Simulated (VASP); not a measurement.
# Ga2SeS (Cmcm) in VASP: relaxation of cell and atoms with PBEsol

Aim: the relaxation of cell and atoms of Ga2SeS with PBEsol.

Program: VASP 6.6.1. These are calculated values, not measurements. Logs are shortened: lines on timing, memory, paths and dates and some standing lists are left out, and cuts for length are marked.

### Step 1. The cell of the first run

The structure is orthorhombic, space group Cmcm (No. 63). The conventional cell has a = 9.327 Å, b = 7.492 Å, c = 5.604 Å, α = 90.00°, β = 90.00°, γ = 90.00°. Within 4.2 Å of Ga (site symmetry m) lie 4 S at 3.18 to 3.31 Å and 7 Ga at 3.22 to 4.01 Å and 4 Se at 3.42 to 3.53 Å. Within 3.2 Å of Se (site symmetry 2/m) lie 2 S at 2.40 Å and 2 Se at 2.80 Å. Within 3.4 Å of S (site symmetry m2m) lie 2 Se at 2.40 Å and 8 Ga at 3.18 to 3.31 Å.

### Step 2. Relaxation of cell and atoms, PBEsol

File INCAR:

```
SYSTEM = Ga2SeS
PREC = Accurate
ENCUT = 500
EDIFF = 1E-7
ISMEAR = -1
SIGMA = 0.03
LREAL = .False.
LASPH = .True.
NELM = 120
ALGO = Normal
ISIF = 3
LWAVE = .False.
LCHARG = .False.
GGA = PS
IBRION = 2
NSW = 100
EDIFFG = -0.01
GGA_COMPAT = .False.
NELMIN = 4
```

File KPOINTS:

```
Automatic mesh
0
Gamma
  4 4 4
  0 0 0
```

File POSCAR:

```
Ga2SeS
1.0
    4.6634970900     -3.7458510200      0.0000000000
    4.6634970900      3.7458510200      0.0000000000
    0.0000000000      0.0000000000      5.6038098400
Ga Se S
4 2 2
Direct
    0.9701331800      0.6845900500      0.2500000000
    0.0298668200      0.3154099500      0.7500000000
    0.3154099500      0.0298668200      0.2500000000
    0.6845900500      0.9701331800      0.7500000000
    0.5000000000      0.5000000000      0.5000000000
    0.5000000000      0.5000000000      0.0000000000
    0.2394982300      0.7605017700      0.7500000000
    0.7605017700      0.2394982300      0.2500000000
```

Potentials or basis: VASP PAW PBE potentials, release 64 (Ga_d, Se, S).

On the command line:

```
$ cat potpaw_PBE.64/Ga_d/POTCAR potpaw_PBE.64/Se/POTCAR potpaw_PBE.64/S/POTCAR > POTCAR
$ mpirun -np 1 vasp_std > vasp.out
```

OUTCAR:

```text
SYSTEM = Ga2SeS
   PREC = Accurate
   ENCUT = 500
   EDIFF = 1E-7
   ISMEAR = -1
   LREAL = .False.
   LASPH = .True.
   NELM = 120
   ISIF = 3
   GGA = PS
   IBRION = 2
   NSW = 100
   EDIFFG = -0.01
   NELMIN = 4

 ion  position               nearest neighbor table
   1  0.970  0.685  0.250-
   2  0.030  0.315  0.750-
   3  0.315  0.030  0.250-
   4  0.685  0.970  0.750-
   5  0.500  0.500  0.500-   7 2.40   8 2.40
   6  0.500  0.500  0.000-   7 2.40   8 2.40
   7  0.239  0.761  0.750-   5 2.40   6 2.40
   8  0.761  0.239  0.250-   5 2.40   6 2.40

  LATTYP: Found a base centered orthorhombic cell.
 ALAT       =     7.4917020400
 B/A-ratio  =     1.2449766595
 C/A-ratio  =     0.7480022310

  Lattice vectors:

 A1 = (  -4.6634970900,  -3.7458510200,   0.0000000000)
 A2 = (   4.6634970900,  -3.7458510200,   0.0000000000)
 A3 = (   0.0000000000,   0.0000000000,   5.6038098400)

Analysis of symmetry for initial positions (statically):
=====================================================================
 Subroutine PRICEL returns:
 Original cell was already a primitive cell.

 Routine SETGRP: Setting up the symmetry group for a
 base centered orthorhombic supercell.

 Subroutine GETGRP returns: Found  8 space group operations
 (whereof  4 operations were pure point group operations)
 out of a pool of  8 trial point group operations.

The static configuration has the point symmetry C_2h.
 The point group associated with its full space group is D_2h.

Analysis of symmetry for dynamics (positions and initial velocities):
=====================================================================
 Subroutine PRICEL returns:
 Original cell was already a primitive cell.

 Routine SETGRP: Setting up the symmetry group for a
 base centered orthorhombic supercell.

 Subroutine GETGRP returns: Found  8 space group operations
 (whereof  4 operations were pure point group operations)
 out of a pool of  8 trial point group operations.

The dynamic configuration has the point symmetry C_2h.
 The point group associated with its full space group is D_2h.

 Subroutine INISYM returns: Found  8 space group operations
 (whereof  4 operations are pure point group operations),
 and found     1 'primitive' translations

----------------------------------------------------------------------------------------

                                     Primitive cell

  volume of cell :     195.7833

  direct lattice vectors                    reciprocal lattice vectors
     4.663497090 -3.745851020  0.000000000     0.107215677 -0.133481016  0.000000000
     4.663497090  3.745851020  0.000000000     0.107215677  0.133481016  0.000000000
     0.000000000  0.000000000  5.603809840     0.000000000  0.000000000  0.178450024

  length of vectors
     5.981605551  5.981605551  5.603809840     0.171208595  0.171208595  0.178450024

  position of ions in fractional coordinates (direct lattice)
     0.970133180  0.684590050  0.250000000
     0.029866820  0.315409950  0.750000000
     0.315409950  0.029866820  0.250000000
     0.684590050  0.970133180  0.750000000
     0.500000000  0.500000000  0.500000000
     0.500000000  0.500000000  0.000000000
     0.239498230  0.760501770  0.750000000
     0.760501770  0.239498230  0.250000000

  ion indices of the primitive-cell ions
   primitive index   ion index
                 1           1
                 2           2
                 3           3
                 4           4
                 5           5
                 6           6
                 7           7
                 8           8

----------------------------------------------------------------------------------------

 KPOINTS: Automatic mesh

Automatic generation of k-mesh.
 Grid dimensions read from file:
 generate k-points for:    4    4    4

 Generating k-lattice:

  Cartesian coordinates                     Fractional coordinates (reciprocal lattice)
     0.026803919 -0.033370254  0.000000000     0.250000000  0.000000000  0.000000000
     0.026803919  0.033370254  0.000000000     0.000000000  0.250000000  0.000000000
     0.000000000  0.000000000  0.044612506     0.000000000  0.000000000  0.250000000

  Length of vectors
     0.042802149  0.042802149  0.044612506

  Shift w.r.t. Gamma in fractional coordinates (k-lattice)
     0.000000000  0.000000000  0.000000000

 Subroutine IBZKPT returns following result:
 ===========================================

 Found     21 irreducible k-points:

 Following reciprocal coordinates:
            Coordinates               Weight
  0.000000  0.000000  0.000000      1.000000
  0.250000  0.000000  0.000000      4.000000
  0.500000  0.000000  0.000000      2.000000
  0.250000  0.250000  0.000000      2.000000
  0.500000  0.250000  0.000000      4.000000
 -0.250000  0.250000  0.000000      2.000000
[... 13 lines left out ...]
 -0.250000  0.250000  0.500000      2.000000
  0.500000  0.500000  0.500000      1.000000
   k-points           NKPTS =     21   k-points in BZ     NKDIM =     21   number of bands    NBANDS=     45
   number of dos      NEDOS =    301   number of ions     NIONS =      8
   total plane-waves  NPLWV =  96768
   dimension x,y,z NGX =    48 NGY =   48 NGZ =   42
   dimension x,y,z NGXF=    96 NGYF=   96 NGZF=   84
   ions per type =               4   2   2
   NGX,Y,Z   is equivalent  to a cutoff of  13.34, 13.34, 12.46 a.u.
   NGXF,Y,Z  is equivalent  to a cutoff of  26.68, 26.68, 24.92 a.u.
 SYSTEM =  Ga2SeS
   PREC   = accura    normal or accurate (medium, high low for compatibility)
   ISTART =      0    job   : 0-new  1-cont  2-samecut
   ICHARG =      2    charge: 1-file 2-atom 10-const
   ISPIN  =      1    spin polarized calculation?
   LNONCOLLINEAR =      F non collinear calculations
   LSORBIT =      F    spin-orbit coupling
   LASPH  =      T    aspherical Exc in radial PAW
   ENCUT  =  500.0 eV  36.75 Ry    6.06 a.u.  10.91 10.91 10.22*2*pi/ulx,y,z
   NELM   =    120;   NELMIN=  4; NELMDL= -5     # of ELM steps
   EDIFF  = 0.1E-06   stopping-criterion for ELM
   LREAL  =      F    real-space projection
   EDIFFG = -.1E-01   stopping-criterion for IOM
   NSW    =    100    number of steps for IOM
   IBRION =      2    ionic relax: 0-MD 1-quasi-New 2-CG
   NFREE  =      1    steps in history (QN), initial steepest desc. (CG)
   ISIF   =      3    stress and relaxation
   ISYM   =      2    0-nonsym 1-usesym 2-fastsym
   POTIM  = 0.5000    time-step for ionic-motion
   TEBEG  =    0.0;   TEEND  =   0.0 temperature during run
   PSTRESS=    0.0 pullay stress
   NELECT =      76.0000    total number of electrons
   NUPDOWN=      -1.0000    fix difference up-down
   EMIN   =  10.00;   EMAX   =-10.00  energy-range for DOS
   EFERMI =   0.00;   METHOD = LEGACY
   ISMEAR =    -1;   SIGMA  =   0.03  broadening in eV -4-tet -1-fermi 0-gaus
   EFERMI_NEDOS =   21; number of points for ismear=-14 and -15
   IALGO  =     38    algorithm
   IMIX   =      4    mixing-type and parameters
     AMIX     =   0.40;   BMIX     =  1.00
     AMIX_MAG =   1.60;   BMIX_MAG =  1.00
  volume/ion in A,a.u.               =      24.47       165.15
  Fermi-wavevector in a.u.,A,eV,Ry     =   1.194229  2.256765 19.404386  1.426182
  Thomas-Fermi vector in A             =   2.330224
   LORBIT       =      0    0 simple, 1 ext, 2 COOP (PROOUT), +10 PAW based schemes
   GGA     = PS    functional components
   LHFCALC =     F    Hartree Fock is set to
   AEXX    =    0.0000 exact exchange contribution
   IVDW    =     0    specifies the selected vdW correction
   LEPSILON=     F    determine dielectric tensor
   LRPA    =     F    only Hartree local field effects (RPA)
 conjugate gradient relaxation of ions
 non-spin polarized calculation
  energy-cutoff  :      500.00
  volume of cell :      195.78
 maximum number of plane-waves:      4992
 NGX is ok and might be reduce to    48
   NGX = 21   NGY = 21   NGZ = 21

--------------------------------------- Ionic step        1  -------------------------------------------

 number of electron      76.0000014 magnetization

 Free energy of the ion-electron system (eV)
  ---------------------------------------------------
  ext. energy  EPLUGINS =         0.00000000
  ---------------------------------------------------
  free energy    TOTEN  =       -27.76748377 eV

  energy without entropy =      -27.74992600  energy(sigma->0) =      -27.75870489

------------------------ aborting loop because EDIFF is reached ----------------------------------------

  FORCE on cell =-STRESS in cart. coord.  units (eV):
  Direction    XX          YY          ZZ          XY          YZ          ZX
  --------------------------------------------------------------------------------------
  -------------------------------------------------------------------------------------
  Total       -8.2254912     -0.7129428      0.7931944      0.0000000      0.0000000      0.0000000
  in kB      -67.3126718     -5.8343123      6.4910450      0.0000000      0.0000000      0.0000000
  external PRESSURE =     -22.2186463 kB  Pullay stress =       0.0000000 kB
[... 107 lines left out ...]
  FREE ENERGIE OF THE ION-ELECTRON SYSTEM (eV)
  ---------------------------------------------------
  free  energy   TOTEN  =       -28.8109438054 eV

  energy  without entropy=      -28.8032223466  energy(sigma->0) =      -28.80708308

 E-fermi :   4.8133     XC(G=0): -10.2220

 val. band max:        4.8043371984   @ k =  -0.2500   0.2500   0.0000
 cond. band min:       4.8256092064   @ k =   0.0000   0.0000   0.5000
 fundamental gap:      0.0212720080
 Fermi energy:         4.8132684920

 k-point     1 :       0.0000    0.0000    0.0000
  band No.  band energies     occupation
      1     -10.5320      2.00000
      2     -10.1688      2.00000
      3     -10.1244      2.00000
      4     -10.0700      2.00000
      5     -10.0509      2.00000
      6     -10.0462      2.00000
[... 997 lines left out ...]
     44       7.1576      0.00000
     45       7.6277      0.00000

 E-fermi :   4.6893     XC(G=0): -10.0152

 val. band max:        4.6338267600   @ k =   0.5000   0.0000   0.0000
 cond. band min:       4.7161179105   @ k =  -0.2500   0.2500   0.0000
 fundamental gap:      0.0822911506
 Fermi energy:         4.6893066184

 k-point     1 :       0.0000    0.0000    0.0000
  band No.  band energies     occupation
      1     -11.0207      2.00000
      2     -10.3945      2.00000
      3     -10.3292      2.00000
      4     -10.3035      2.00000
      5     -10.2817      2.00000
      6     -10.2745      2.00000
[... 997 lines left out ...]
     44       7.1344      0.00000
     45       7.1344      0.00000

[... ionic steps 4 to 71 ...]

--------------------------------------- Ionic step       72  -------------------------------------------

 number of electron      75.9999962 magnetization

------------------------ aborting loop because EDIFF is reached ----------------------------------------
[... 79 lines left out ...]
--------------------------------------- Ionic step       74  -------------------------------------------

 number of electron      75.9999969 magnetization

 Free energy of the ion-electron system (eV)
  ---------------------------------------------------
  ext. energy  EPLUGINS =         0.00000000
  ---------------------------------------------------
  free energy    TOTEN  =       -29.52605235 eV

  energy without entropy =      -29.51971740  energy(sigma->0) =      -29.52288487

 E-fermi :   4.4655     XC(G=0):  -9.8426

 val. band max:        4.4380237148   @ k =   0.5000   0.5000   0.2500
 cond. band min:       4.5272127450   @ k =  -0.2500   0.2500   0.2500
 fundamental gap:      0.0891890302
 Fermi energy:         4.4654620101

 k-point     1 :       0.0000    0.0000    0.0000
  band No.  band energies     occupation
      1     -11.2413      2.00000
      2     -10.7589      2.00000
      3     -10.6698      2.00000
      4     -10.6270      2.00000
      5     -10.6231      2.00000
      6     -10.6139      2.00000
[... 1032 lines left out ...]
  FREE ENERGIE OF THE ION-ELECTRON SYSTEM (eV)
  ---------------------------------------------------
  free  energy   TOTEN  =       -29.5260523501 eV

  energy  without entropy=      -29.5197173961  energy(sigma->0) =      -29.52288487

 reached required accuracy - stopping structural energy minimisation
```

Wall time 66 min (1 thread of Intel Xeon 6975P-C (Granite Rapids), shared host); peak memory 0.43 GiB.

What came out:

* Free energy: -29.5261 eV
* Relaxed volume: 22.78 Å³/atom
* Relaxed cell: a = 5.250 Å, b = 5.250 Å, c = 6.682 Å, α = 90.00°, β = 90.00°, γ = 81.79°
* Space group after relaxing (to 0.1 Å): Cmcm (No. 63)
* Energy gained by relaxing: 219.8 meV/atom
* Ionic steps: 74
* Pressure after relaxing: 0.0 GPa
* Largest force after relaxing: 0.009 eV/Å
* Band gap on the k mesh: zero (filled and empty bands overlap)

Forces in eV/Å, atoms in the order of the input:
```
Ga   0.006  0.007  0.000
Ga  -0.006 -0.007  0.000
Ga  -0.006  0.007  0.000
Ga   0.006 -0.007  0.000
Se   0.000  0.000  0.000
Se   0.000  0.000  0.000
S    0.000 -0.005  0.000
S    0.000  0.005  0.000
```

The path:
```csv
step,energy change (eV),largest force (eV/Å),pressure (GPa),volume (Å³)
1,0.0000,1.4241,-2.22,195.78
3,-1.0435,0.1971,-0.14,171.47
5,-1.1247,0.2826,2.12,159.61
7,-1.2482,0.2987,-0.64,167.42
9,-1.2863,0.0495,0.21,165.26
11,-1.2897,0.0193,-0.17,166.43
13,-1.2903,0.0244,0.00,165.82
15,-1.2906,0.0250,0.02,165.77
17,-1.2913,0.0377,-0.06,165.54
19,-1.2916,0.0329,-0.03,165.55
21,-1.2928,0.0370,0.08,165.13
23,-1.2934,0.0662,0.48,163.41
25,-1.2943,0.0551,0.30,164.08
27,-1.2964,0.0653,0.23,164.19
29,-1.3024,0.1117,0.08,164.60
31,-1.2750,0.4005,-0.03,166.07
33,-1.3078,0.4335,-0.12,165.64
35,-1.3091,0.3875,-0.12,165.49
37,-1.3107,0.4134,-0.10,165.56
39,-1.3101,0.4624,-0.03,165.85
41,-1.3146,0.4537,-0.04,165.70
43,-1.3314,0.4803,0.11,165.73
45,-1.3740,0.4913,0.71,165.79
47,-1.3993,0.4880,0.75,166.84
49,-1.4936,0.5212,-0.38,176.25
51,-1.6061,0.1620,0.97,175.99
53,-1.6435,0.0805,-0.47,186.51
55,-1.6630,0.1099,-0.07,183.35
57,-1.7282,0.2241,0.26,181.44
59,-1.7424,0.1546,-0.03,182.65
61,-1.7547,0.0335,0.11,182.36
63,-1.7567,0.0281,-0.04,183.09
65,-1.7576,0.0305,-0.01,182.95
67,-1.7577,0.0409,0.03,182.74
69,-1.7583,0.0107,-0.06,182.74
71,-1.7585,0.0138,0.01,182.31
73,-1.7585,0.0143,0.02,182.26
74,-1.7586,0.0092,-0.01,182.26
```

Final structure:
```
Ga Se S
1.0
     3.96834   -3.43690    0.00000
     3.96834    3.43690    0.00000
     0.00000    0.00000    6.68156
Ga Se S
4 2 2
Direct
  0.03572 0.61097 0.25000
  0.96428 0.38903 0.75000
  0.38903 0.96428 0.25000
  0.61097 0.03572 0.75000
  0.50000 0.50000 0.50000
  0.50000 0.50000 0.00000
  0.22489 0.77511 0.75000
  0.77511 0.22489 0.25000
```

Levels at points of the mesh, in eV from the Fermi level:
```csv
k point,band 35,band 36,band 37,band 38,band 39,band 40,band 41,band 42
"(0.00, 0.00, 0.00)",-1.87,-1.74,-1.73,-1.11,0.15,0.16,0.25,0.63
"(0.50, 0.00, 0.00)",-2.63,-2.37,-1.61,-1.27,0.08,0.78,1.38,2.01
"(0.50, 0.50, 0.00)",-1.68,-1.64,-1.07,0.07,0.64,1.00,1.61,1.81
"(0.00, 0.00, 0.50)",-2.20,-2.20,-1.58,-1.58,0.36,0.36,1.28,1.28
"(0.50, 0.00, 0.50)",-2.26,-2.26,-1.43,-1.43,1.02,1.02,2.31,2.31
"(0.50, 0.50, 0.50)",-1.41,-1.41,-0.39,-0.39,0.31,0.31,1.82,1.82
```

Caveat: a cell axis changed by over 15 % at a fixed basis, so the end point is rough; the PAW data sets were made with another functional, which shifts forces and pressure a little.
